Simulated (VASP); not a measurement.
OSZICAR of a VASP run on ZrSe$_{2}$ (1T layered):

### OSZICAR
```
       N       E                     dE             d eps       ncg     rms          rms(c)
DAV:   1     0.217929988170E+03    0.21793E+03   -0.14779E+04   544   0.191E+03
DAV:   2    -0.807331290480E+01   -0.22600E+03   -0.22265E+03   704   0.354E+02
DAV:   3    -0.208523828430E+02   -0.12779E+02   -0.12760E+02   896   0.779E+01
DAV:   4    -0.213342444638E+02   -0.48186E+00   -0.48171E+00   768   0.117E+01
DAV:   5    -0.213418110356E+02   -0.75666E-02   -0.75662E-02   808   0.139E+00    0.124E+01
DAV:   6    -0.196019168372E+02    0.17399E+01   -0.87192E+00   656   0.150E+01    0.501E+00
DAV:   7    -0.195481076505E+02    0.53809E-01   -0.49049E-01   704   0.424E+00    0.242E+00
DAV:   8    -0.195446985780E+02    0.34091E-02   -0.10220E-01   696   0.202E+00    0.516E-01
DAV:   9    -0.195465602311E+02   -0.18617E-02   -0.99845E-03   800   0.766E-01    0.226E-01
DAV:  10    -0.195468386832E+02   -0.27845E-03   -0.10561E-03   704   0.267E-01    0.725E-02
DAV:  11    -0.195468273144E+02    0.11369E-04   -0.85879E-05   744   0.586E-02    0.243E-02
DAV:  12    -0.195468379213E+02   -0.10607E-04   -0.38555E-05   632   0.381E-02    0.747E-03
DAV:  13    -0.195468394159E+02   -0.14945E-05   -0.14245E-06   640   0.786E-03    0.336E-03
DAV:  14    -0.195468397651E+02   -0.34927E-06   -0.12090E-06   600   0.706E-03
   1 F= -.19546840E+02 E0= -.19546840E+02  d E =-.128570E-09
```

Which electronic solver shows in the log?

It is blocked Davidson (ALGO = Normal, or the opening steps of other solvers). The INCAR had ALGO = Normal.

Can the final energy be trusted as converged?

The calculation finished and met its thresholds. It stopped with EDIFF = 1E-6, NELM = 100 (PBE GGA, plane waves, VASP's PBE PAW potentials (set 64)).

The compound is ZrSe2 in the 1T layered structure. The cell was not relaxed at this level. The run is one of a series of settings (ENCUT = 800 against the base run), some of them coarse on purpose.
